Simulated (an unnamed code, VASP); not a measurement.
# TiO2 in two plane-wave programs, part 2 of 3

Wanted: the spread between two codes on one cell, functional and k mesh. The cell is taken from a series of runs on this material, whose earlier steps may have relaxed, scaled, displaced or heated it; both programs get it as it stands.

VASP 6.6.1 and the unnamed code.

So far: The structure; VASP: zone-centre phonons, PBE, pair 1.

## 3. The unnamed code: zone-centre phonons, PBE, pair 1

Level of this step: the unnamed code beside VASP: Kohn-Sham DFT, plane waves, PBE (unnamed code).

The unnamed code runs on its PAW soft_1 files.

The same cell, functional and mesh now go to the unnamed code, which takes its cutoff from its data sets.

Input file input.yaml:

```yaml
crystal:
  lattice:
    - [2.8816503617, 0.0, 0.0]
    - [-1.4408251808, 2.4456707697, 0.0]
    - [0.0, 0.0, 28.7]
  atoms:
    - { symbol: Ti, position: [0.3330884994, 0.6661769987, 0.3484320557] }
    - { symbol: O, position: [0.6667890836, 0.3335781673, 0.3878195782] }
    - { symbol: O, position: [0.6667890836, 0.3335781673, 0.3090445333] }
  periodic: [true, true, false]
kpoints:
  mp_grid: { grid: [12, 12, 1] }
hamiltonian:
  xc: pbe
  pseudopotentials: { kind: paw, paw: { folder: soft_1 } }
scf:
  occupations: { method: fixed }
output:
  eigenvalues: true
phonons:
  method: dfpt
```

Run with:

```console
$ dft run input.yaml --threads 4 --pin off --max-ram 16384MiB --backend cpu --events-out ev --progress --plain --runs-dir out
```

Numbers of over 12 decimals in the logs are rounded to 6 here.

The program printed:

```text
Warning: crystal.symmetry: narrowed to the stabiliser of the run's FFT grids — unitary ops 4 → 2. A phonons.method: dfpt run fills in the rows of the dynamical matrix that it does not solve by its symmetry operations, which is exact only for operations that map its FFT grids onto themselves: filled in by any other, the frequencies could depend on the order in which like atoms are typed, or, by more than the grids' own error, on where the crystal sits among the grids' points. Excluded: 2 operations. The run can therefore solve more perturbations, solve them on more k-points, or both, and cost more. [rest of the remark cut]
Engine: dft, aarch64-unknown-linux-gnu
Pseudopotentials: kind: paw
Pseudopotential: Ti, paw, valence charge 12, recommended cutoff 420 eV (normal), soft_1/Ti.paw
Pseudopotential: O, paw, valence charge 6, recommended cutoff 420 eV (normal), soft_1/O.paw
Functional definition: PBE
  parameter kappa = 0.804
  parameter beta = 0.066725
  exchange = pbe_x(kappa = kappa, mu = beta*pi^2/3)
  correlation = pbe_c(beta = beta)
Crystal: 3 atoms, lattice volume = 202.265 Å³
Basis set: ecut = 420 eV, 3967 PW (Γ), exchange–correlation on 40×40×384 points (8 copies of the dense FFT grid, shifted against one another)
Bands: 16, of which v1, the nominal top of the filled ones, is band 12 counted from 1 (11 counted from 0)
Symmetry: 4 space group operations
k-points: 43 of 144 (irreducible under 2 space group operations, time reversal used)
Non-local potential: Ti, projectors of the file, l = 0: 3, l = 1: 2, l = 2: 3, l = 3: 1
Non-local potential: O, projectors of the file, l = 0: 2, l = 1: 2, l = 2: 1
PAW form: soft (Blöchl's): semilocal exchange-correlation on the pseudo side does not see the compensation charge
PAW one-centre angular grid: Ti, 590 points (default); XC on 64 Gauss nodes
PAW one-centre angular grid: O, 110 points (default); XC on 64 Gauss nodes
Initial density: superposition of atomic densities (neutral atoms: chi_scale 0, normalization atom)
Initial wavefunctions: pseudopotential atomic-orbital guess
Functional: x = pbe(κ = 0.804, μ = 0.219515), c = pbe(β = 0.066725)
SCF iter   1: F=—  HF=-3641.002644 eV  |F-HF|=—  |Δ(HF+E_count)|=         —  Δρ=9.17e-2  dr2=1.89e1  ethr=3.10e-3  ⟨swp⟩=7.4  Hψ=4325  notcnv=0  defer=49
preconditioner: auto → none  [insulator: Δε(μ)=4.595 eV  Ē_g=12.725 eV  n_scr=16 (ndim 8)  ℏωp=10.4 eV  f_vac=0.796  ε∞_Penn≈1.7]
SCF iter   2: F=—  HF=-3651.643375 eV  |F-HF|=—  |Δ(HF+E_count)|=    1.06e1  Δρ=2.73e-1  dr2=1.95e2  ethr=3.10e-3  ⟨swp⟩=6.6  Hψ=3246  notcnv=0  defer=71  recentre
SCF iter   3: F=—  HF=-3638.481183 eV  |F-HF|=—  |Δ(HF+E_count)|=    1.32e1  Δρ=5.59e-2  dr2=7.93e0  ethr=3.10e-3  ⟨swp⟩=5.5  Hψ=2856  notcnv=0  defer=49
SCF iter   4: F=—  HF=-3637.130752 eV  |F-HF|=—  |Δ(HF+E_count)|=    1.35e0  Δρ=2.03e-2  dr2=9.94e-1  ethr=3.10e-3  ⟨swp⟩=3.6  Hψ=2026  notcnv=0  defer=47
SCF iter   5: F=—  HF=-3637.069498 eV  |F-HF|=—  |Δ(HF+E_count)|=   6.13e-2  Δρ=1.64e-2  dr2=6.91e-1  ethr=3.10e-3  ⟨swp⟩=3.4  Hψ=1653  notcnv=0  defer=56
SCF iter   6: F=—  HF=-3637.010274 eV  |F-HF|=—  |Δ(HF+E_count)|=   5.92e-2  Δρ=1.17e-2  dr2=3.87e-1  ethr=2.88e-3  ⟨swp⟩=3.0  Hψ=1415  notcnv=0  defer=66
SCF iter   7: F=—  HF=-3636.966271 eV  |F-HF|=—  |Δ(HF+E_count)|=   4.40e-2  Δρ=7.32e-3  dr2=1.48e-1  ethr=1.61e-3  ⟨swp⟩=2.3  Hψ=974  notcnv=0  defer=47
SCF iter   8: F=—  HF=-3636.951858 eV  |F-HF|=—  |Δ(HF+E_count)|=   1.44e-2  Δρ=1.02e-3  dr2=2.38e-3  ethr=6.17e-4  ⟨swp⟩=2.5  Hψ=1251  notcnv=0  defer=56
SCF iter   9: F=—  HF=-3636.952413 eV  |F-HF|=—  |Δ(HF+E_count)|=   5.54e-4  Δρ=9.20e-4  dr2=2.57e-3  ethr=9.94e-6  ⟨swp⟩=4.0  Hψ=1511  notcnv=0  defer=85
SCF iter  10: F=—  HF=-3636.952054 eV  |F-HF|=—  |Δ(HF+E_count)|=   3.59e-4  Δρ=3.23e-4  dr2=1.71e-4  ethr=9.94e-6  ⟨swp⟩=2.4  Hψ=1004  notcnv=0  defer=86
SCF iter  11: F=—  HF=-3636.952016 eV  |F-HF|=—  |Δ(HF+E_count)|=   3.77e-5  Δρ=1.18e-4  dr2=2.53e-5  ethr=7.12e-7  ⟨swp⟩=3.1  Hψ=1433  notcnv=0  defer=83
SCF iter  12: F=—  HF=-3636.952013 eV  |F-HF|=—  |Δ(HF+E_count)|=   2.85e-6  Δρ=2.40e-5  dr2=6.36e-7  ethr=1.05e-7  ⟨swp⟩=3.0  Hψ=1376  notcnv=0  defer=84
SCF iter  13: F=—  HF=-3636.952090 eV  |F-HF|=—  |Δ(HF+E_count)|=   7.68e-5  Δρ=3.31e-6  dr2=3.61e-8  ethr=2.65e-9  ⟨swp⟩=3.7  Hψ=1566  notcnv=0  defer=73
SCF iter  14: F=—  HF=-3636.952090 eV  |F-HF|=—  |Δ(HF+E_count)|=   1.64e-9  Δρ=1.39e-6  dr2=3.43e-9  ethr=1.51e-10  ⟨swp⟩=3.8  Hψ=1494  notcnv=0  defer=73
SCF iter  15: F=—  HF=-3636.952090 eV  |F-HF|=—  |Δ(HF+E_count)|=   1.71e-9  Δρ=6.94e-7  dr2=1.10e-9  ethr=1.43e-11  ⟨swp⟩=3.1  Hψ=1377  notcnv=0  defer=73
SCF iter  16: F=-3636.952090 eV  HF=-3636.952090 eV  |F-HF|=1.18e-11  |Δ(HF+E_count)|=  3.87e-11  Δρ=4.93e-8  dr2=2.38e-12  ethr=1.00e-12  ⟨swp⟩=15.3  Hψ=7018  notcnv=0
SCF 1 converged in 16 iterations: F = -3636.952090 eV  dr2 = 2.38e-12
  greatest PAW one-centre occupation: 0.999 electrons in one spin orbital (limit 2), on the Ti atom at site 0 (counted from 0), in its partial waves of l = 0
DFPT response loops at Γ: preconditioner auto → none (the input reference at scf.mixing.eps_inf says where Resta's filter doesn't serve); β = 0.50; Broyden in place of MSR1
SCF converged after 16 iterations
Free energy (F): -3636.952090 eV
Harris-Foulkes:  -3636.952090 eV  (|F-HF|=1.18e-11)
Internal energy: -3636.952090 eV  (E = F + TS)
E sigma→0 (E₀):  -3636.952090 eV
Fermi energy:    -8.615934 eV
--- Per-component energies (eV) ---
  E_band       = -613.198995
  E_kinetic    = 616.290349
  E_local      = -46755.873890  (includes V_loc(G=0)·N_el)
  E_nonlocal   = 162.641934
  E_hartree    = 22974.720185
  E_xc         = -260.093938
  E_vxc        = -329.130901  (∫ρ·V_xc dr)
  E_paw        = -1364.987453  (= ΣΔE_a)
  E_vpaw       = -256.568322  (= ΣTr[D̂ρ^β])
  E_aug_tail   = 0.001444  (compensation charges beyond the density's cutoff)
  E_ewald      = 20990.349281
  E_smearing   = -0.000000  (= −TS)
  E_closure    = -0.000000  (closes the sum)
  Σ components = -3636.952090   (vs F -3636.952090, Δ=0.00e0)
--- Band table (eV; the first three rows and the last of 43) ---
  k-point 0: bands = [... 8 lower, -11.3601, -10.1333, -10.0892, -8.8757, -5.3940, -4.3168, -4.2724, -4.1881]
  k-point 1: bands = [... 8 lower, -11.4345, -10.2807, -10.2498, -8.7739, -5.6169, -4.3453, -4.2555, -4.1379]
  k-point 2: bands = [... 8 lower, -11.1842, -10.6905, -10.5431, -8.6560, -6.1456, -4.4137, -4.2981, -3.9669]
  k-point 42: bands = [... 8 lower, -11.5639, -10.7915, -10.5313, -8.8600, -7.3210, -4.9424, -3.8012, -3.6713]
--- Phonons (Γ-DFPT): 9 representative perturbations + reference, on 43 of 144 k-points (Σ response iterations 44) ---
  ASR residual: 8.330e-5 → 0.000e0 eV/Å²; symmetrization residual: 4.049e-6 eV/Å²
  The last average, over the group as it would stand without the narrowing to the FFT grids, took up to 1.896e-6 eV/Å² of the zone centre's force constants
  ASR residual per site (eV/Å²): 7.39e-5 3.96e-5 8.33e-5
  Γ frequencies (cm⁻¹): -284.29 -277.49 0.00 0.00 0.00 418.47 421.57 621.81 720.39
  non-analytic LO–TO correction: not included (Born effective charges unavailable; polar crystals: no LO–TO splitting at Γ)
```

The job ended after 66 s (4 threads of Arm Neoverse N1, shared host; peak memory 0.84 GiB).

Reading the cycles: dr2 is the Hartree energy of the density residual (eV), the measure of convergence; HF is the Harris–Foulkes estimate of the energy, which meets the free energy F at convergence.

## 4. Side by side

Known differences besides the potentials themselves: fixed occupations in the unnamed code, narrow Gaussian smearing in VASP; the unnamed code cuts the interaction across the vacuum, VASP repeats the sheet without a dipole correction; the cutoff is 420 eV in the unnamed code and 600 eV in VASP. Total energies have different zeros and are not compared.

Compared:

```
                                              quantity  unnamed   VASP  difference
optical mode 1 (imaginary, printed as negative) (cm⁻¹)  -284.3  -280.5        -3.8
optical mode 2 (imaginary, printed as negative) (cm⁻¹)  -277.5  -275.3        -2.2
                                 optical mode 3 (cm⁻¹)   418.5   423.9     -1.27 %
                                 optical mode 4 (cm⁻¹)   421.6   427.7     -1.44 %
                                 optical mode 5 (cm⁻¹)   621.8   620.2     +0.27 %
                                 optical mode 6 (cm⁻¹)   720.4   720.7     -0.04 %
```

Modes are paired by rising frequency, not by their patterns, so a pair may set unlike modes beside each other; they are those without the splitting of longitudinal modes. Where the cell holds vacuum, a pressure given here is an average over it and none of the material.

## 5. The unnamed code: zone-centre phonons, PBE, pair 2

Second derivatives magnify differences that forces hide, and they need a tight electronic threshold.

The cell is taken from a series of runs on this material, whose earlier steps may have relaxed, scaled, displaced or heated it; both programs get it as it stands.

input.yaml, the sections that differ from step 3:

```yaml
crystal:
  lattice:
    - [2.852833858, 0.0, 0.0]
    - [-1.426416929, 2.495582418, 0.0]
    - [0.0, 0.0, 28.7]
  atoms:
    - { symbol: Ti, position: [0.3333368262, 0.6666736523, 0.3484320557] }
    - { symbol: O, position: [0.6666649202, 0.3333298405, 0.387747816] }
    - { symbol: O, position: [0.6666649202, 0.3333298405, 0.3091162954] }
  periodic: [true, true, false]
# kpoints, hamiltonian, scf, output, phonons: as in step 3
```

The program printed:

```text
[...]
Crystal: 3 atoms, lattice volume = 204.329 Å³
Basis set: ecut = 420 eV, 4007 PW (Γ), exchange–correlation on 40×40×384 points (8 copies of the dense FFT grid, shifted against one another)
Bands: 16, of which v1, the nominal top of the filled ones, is band 12 counted from 1 (11 counted from 0)
Symmetry: 4 space group operations
[...]
k-point 2: bands = [... 8 lower, -11.0780, -10.6863, -10.4660, -8.6236, -6.1545, -4.3767, -4.3488, -4.0741]
  k-point 42: bands = [... 8 lower, -11.5589, -10.7616, -10.5802, -8.7839, -7.3353, -4.9095, -3.8663, -3.7837]
[...]
ASR residual: 2.448e-4 → 0.000e0 eV/Å²; symmetrization residual: 6.599e-6 eV/Å²
[...]
ASR residual per site (eV/Å²): 2.18e-4 1.99e-4 2.45e-4
  Γ frequencies (cm⁻¹): -292.29 -289.57 0.00 0.00 0.00 411.79 413.68 612.48 719.12
[...]
[key lines of the parts left out:]
SCF converged after 16 iterations
Free energy (F): -3636.964112 eV
Fermi energy:    -8.576976 eV
```

Wall time 72 s (4 threads of Arm Neoverse N1, shared host); peak memory 0.83 GiB.

## 6. VASP: zone-centre phonons, PBE, pair 2

The same cell, functional and mesh now go to VASP, with its own data sets.

Input file INCAR:

```
SYSTEM = TiO2
PREC = Accurate
ENCUT = 600
EDIFF = 1E-08
NELM = 120
ISMEAR = 0
SIGMA = 0.01
LREAL = .FALSE.
ALGO = Normal
GGA = PE
NBANDS = 18
LASPH = .TRUE.
LORBIT = 11
LWAVE = .FALSE.
LCHARG = .FALSE.
ISIF = 2
IBRION = 8
GGA_COMPAT = .FALSE.
EFERMI = MIDGAP
NELMDL = -8
KPAR = 2
```

Input file POSCAR:

```
TiO2
1.0
    2.8528338580      0.0000000000      0.0000000000
   -1.4264169290      2.4955824180      0.0000000000
    0.0000000000      0.0000000000     28.7000000000
Ti O
1 2
Direct
    0.3333368262      0.6666736523      0.3484320557
    0.6666649203      0.3333298405      0.3877478160
    0.6666649203      0.3333298405      0.3091162954
```

Input file KPOINTS:

```
Automatic mesh
0
Gamma
12 12 1
0 0 0
```

PAW data sets: Ti_sv and O (PBE family, release 64).

Run with:

```console
$ mpirun -np 2 vasp_std
```

The program printed:

```text
[... set-up lines as in an earlier step ...]
 entering main loop
       N       E                     dE             d eps       ncg     rms          rms(c)
DAV:   1     0.240840696113E+03    0.24084E+03   -0.12479E+04  1892   0.119E+03
DAV:   2     0.393761147843E+01   -0.23690E+03   -0.22930E+03  2136   0.307E+02
DAV:   3    -0.317250359041E+02   -0.35663E+02   -0.35505E+02  2338   0.123E+02
DAV:   4    -0.331824110383E+02   -0.14574E+01   -0.14554E+01  2228   0.237E+01
[...]
DAV:  28    -0.251368286259E+02   -0.15740E-06   -0.41361E-09  1248   0.554E-04    0.105E-04
DAV:  29    -0.251368286762E+02   -0.50360E-07   -0.50128E-10  1030   0.264E-04    0.505E-05
DAV:  30    -0.251368286817E+02   -0.54833E-08    0.86641E-11  1008   0.103E-04
   1 F= -.25136829E+02 E0= -.25136829E+02  d E =0.000000E+00
 Linear response reoptimize wavefunctions to high precision
DAV:   1    -0.251368286923E+02   -0.10648E-07   -0.21435E-10  1094   0.200E-04
DAV:   2    -0.251368286923E+02    0.23647E-10    0.16979E-10  1014   0.512E-05
 Linear response DOF=           6
 Linear response progress:
[...]
RMM:  15    -0.357652893539E+00    0.48247E-07    0.19267E-08  3953   0.274E-04    0.480E-06
RMM:  16    -0.357652903299E+00   -0.97602E-08   -0.16366E-07  3916   0.161E-04    0.635E-06
RMM:  17    -0.357652895051E+00    0.82486E-08    0.69343E-08  3811   0.966E-05    0.214E-06
 first order change of Fermi-energy  -0.49177E+00
 force on displaced ion       2 direction 2 :  -0.000  -0.636   0.167
 Linear response progress:
  Degree of freedom:   6/  6
       N       E                     dE             d eps       ncg     rms          rms(c)
RMM:   1    -0.426092461454E+00   -0.42609E+00    0.11890E-01  3357   0.387E+00
RMM:   2    -0.408127158380E+00    0.17965E-01   -0.15739E-02  2972   0.932E-01    0.289E-01
RMM:   3    -0.409087137596E+00   -0.95998E-03   -0.23265E-03  3062   0.305E-01    0.167E-01
RMM:   4    -0.409910047428E+00   -0.82291E-03   -0.15977E-03  2905   0.278E-01    0.146E-01
[...]
RMM:  24    -0.410022626511E+00    0.90406E-08    0.12098E-07  3805   0.173E-05    0.301E-06
RMM:  25    -0.410022615567E+00    0.10945E-07    0.43255E-08  3618   0.109E-05    0.166E-06
RMM:  26    -0.410022613984E+00    0.15830E-08    0.34646E-08  3669   0.750E-06    0.124E-06
 first order change of Fermi-energy  -0.20934E+01
 force on displaced ion       2 direction 3 :   0.000   0.228 -21.817
 Linear response finished
```

Parts of OUTCAR (step 6):

```text
  Total        0.9325589      0.4778504      0.0804771      0.0000000      0.0000000      0.0000000
  in kB        7.3123432      3.7469010      0.6310340      0.0000000      0.0000000      0.0000000
  external PRESSURE =       3.8967594 kB  Pullay stress =       0.0000000 kB

 POSITION                                       TOTAL-FORCE (eV/Angst)
 -----------------------------------------------------------------------------------
      0.00000      1.66374     10.00000        -0.000000      0.005091      0.000000
      1.42642      0.83185     11.12836         0.000000     -0.002545      0.071769
      1.42642      0.83185      8.87164         0.000000     -0.002545     -0.071769
 -----------------------------------------------------------------------------------
    total drift:                               -0.000000     -0.000013      0.000036

[... 1 part as in an earlier step ...]

[... 1 further part left out ...]
```

## 7. Differences

The two programs side by side:

```
                                              quantity  unnamed   VASP  difference
optical mode 1 (imaginary, printed as negative) (cm⁻¹)  -292.3  -289.6        -2.7
optical mode 2 (imaginary, printed as negative) (cm⁻¹)  -289.6  -287.7        -1.9
                                 optical mode 3 (cm⁻¹)   411.8   417.1     -1.28 %
                                 optical mode 4 (cm⁻¹)   413.7   419.6     -1.42 %
                                 optical mode 5 (cm⁻¹)   612.5   611.3     +0.19 %
                                 optical mode 6 (cm⁻¹)   719.1   719.4     -0.04 %
```

Modes are paired by rising frequency, not by their patterns, so a pair may set unlike modes beside each other; they are those without the splitting of longitudinal modes. Where the cell holds vacuum, a pressure given here is an average over it and none of the material.

[end of part 2 of 3]

[Lines on the potential files, build, host, timing and source positions are cut from VASP's logs without a mark.]

[Logs are printed without paths, hosts, clocks, repeated set-up lines and the standing remarks that a program may print on its own settings, such as how far it seeks lower states.]

[Hosts, paths, dates, database ids (printed as entryN), source tags and the programs' standing remarks are cut or masked in the printed files.]

[VASP runs that did not converge can be left out without a line of their own.]
